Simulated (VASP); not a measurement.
OSZICAR of a VASP run on FeAl (CsCl type):

### OSZICAR
```
       N       E                     dE             d eps       ncg     rms          rms(c)
DAV:   1     0.312926086012E+02    0.31293E+02   -0.51157E+03  1536   0.123E+03
DAV:   2    -0.146382983763E+02   -0.45931E+02   -0.43840E+02  1530   0.183E+02
DAV:   3    -0.157355649632E+02   -0.10973E+01   -0.10835E+01  1789   0.392E+01
DAV:   4    -0.157566968513E+02   -0.21132E-01   -0.21125E-01  1952   0.498E+00
DAV:   5    -0.157570733630E+02   -0.37651E-03   -0.37651E-03  1879   0.552E-01    0.159E+01
DAV:   6    -0.168960760815E+02   -0.11390E+01   -0.68171E+01  1707   0.136E+02    0.156E+01
DAV:   7    -0.136595252146E+02    0.32366E+01   -0.31021E+01  1655   0.827E+01    0.266E+00
DAV:   8    -0.136091578976E+02    0.50367E-01   -0.24321E-01  1782   0.672E+00    0.136E+00
DAV:   9    -0.135925432566E+02    0.16615E-01   -0.38318E-02  1912   0.283E+00    0.329E-01
DAV:  10    -0.135922156239E+02    0.32763E-03   -0.81733E-04  1983   0.439E-01    0.198E-01
DAV:  11    -0.135921863512E+02    0.29273E-04   -0.36246E-05  1610   0.566E-02    0.212E-02
DAV:  12    -0.135921859881E+02    0.36307E-06   -0.40431E-06  1397   0.330E-02
   1 F= -.10963229E+02 E0= -.10963101E+02  d E =-.109632E+02
```

Question: Which electronic solver shows in the log?

Answer: It is blocked Davidson (ALGO = Normal, or the opening steps of other solvers). The INCAR had ALGO = Normal.

Question: How was spin treated?

Answer: Without spin polarisation: there is no mag entry.

Question: Can the final energy be trusted as converged?

Answer: The calculation finished and met its thresholds. It stopped with EDIFF = 1E-6, NELM = 100, NSW = 40 and EDIFFG = -0.02 after 1 ionic step (PBEsol GGA, plane waves, VASP's PBE PAW potentials (set 64)).

The compound is FeAl in the CsCl type structure. This run is itself a relaxation under an external pressure of 20 GPa (PSTRESS = 200), so F and E0 in the last line include the pressure–volume term and lie above the energy of the last DAV step. The run is not spin-polarised, so no magnetic state was tried. The electron count is odd and the run is not spin-polarised, which forces a metal.
